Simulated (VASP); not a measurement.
VASP runs on MgTe (space group P6_3mc) share one base input (PBE GGA, plane waves, VASP's PBE PAW potentials (set 64)) and change the settings named in each case.

### KPOINTS
```
Automatic
0
G
4 4 3
0 0 0
```

**INCAR**
```
! general
SYSTEM   =  MgTe
PREC     =  Accurate
ENCUT    =  300   ! plane-wave cut-off (eV)
LREAL    =  .FALSE.
LASPH    =  .TRUE.

! electronic loop
EDIFF    =  1E-6   ! SCF stop (eV)
NELM     =  100
ALGO     =  Normal   ! blocked Davidson
LMAXMIX  =  4

! smearing
ISMEAR   =  -1   ! Fermi-Dirac
SIGMA    =  0.05

! functional
GGA      =  PE

! ions
ISIF     =  2   ! forces and stress, cell fixed

! output
LWAVE    =  .FALSE.
LCHARG   =  .FALSE.
```

File POSCAR:
```
MgTe
1
    4.6838400000     0.0000000000     0.0000000000
   -2.3419200000     4.0563250000     0.0000000000
    0.0000000000     0.0000000000     7.5895410000
Mg Te
2 2
Direct
  0.3333330000   0.6666670000   0.9959900000
  0.6666670000   0.3333330000   0.4959900000
  0.3333330000   0.6666670000   0.3740100000
  0.6666670000   0.3333330000   0.8740100000
```

POTCAR, in this order: Mg Te (PBE.64 set). Program: vasp_std.

| change | E(σ→0) (eV/atom) | pressure (GPa) |
|---|---|---|
| base run | -3.1889 | -1.35 |
| GGA = PS | -3.4201 | ? |
| GGA_COMPAT = .FALSE., LNONCOLLINEAR = .TRUE., LSORBIT = .TRUE., MAGMOM = 0.0 0.0 0.0 0.0 0.0 0.0 0.0 0.0 0.0 0.0 0.0 0.0, program vasp_ncl | -3.2338 | -1.30 |
| KPOINTS 1×1×1 Γ-centred mesh | -1.0972 | 7.52 |

**Question.** Some entries are withheld; supply them.

**Answer.** 
- GGA = PS, pressure (GPa): -2.31

Energies of different potentials or functionals have different zeros. Unless said otherwise, spin-orbit coupling is left out, though it shifts the bands of the heavy elements here.

Left out are runs that ran out of time, are held back, or changed the cell or the kind of run, fixed moments of cells without a moment, rows past the twelfth, gaps on odd meshes, pressures of charged cells and columns that move by less than the noise.

The structure comes from a computed database's MgTe entry; how it stands against other phases isn't given here. The cell was not relaxed at this level, its lattice was scaled by up to 2.5 %.
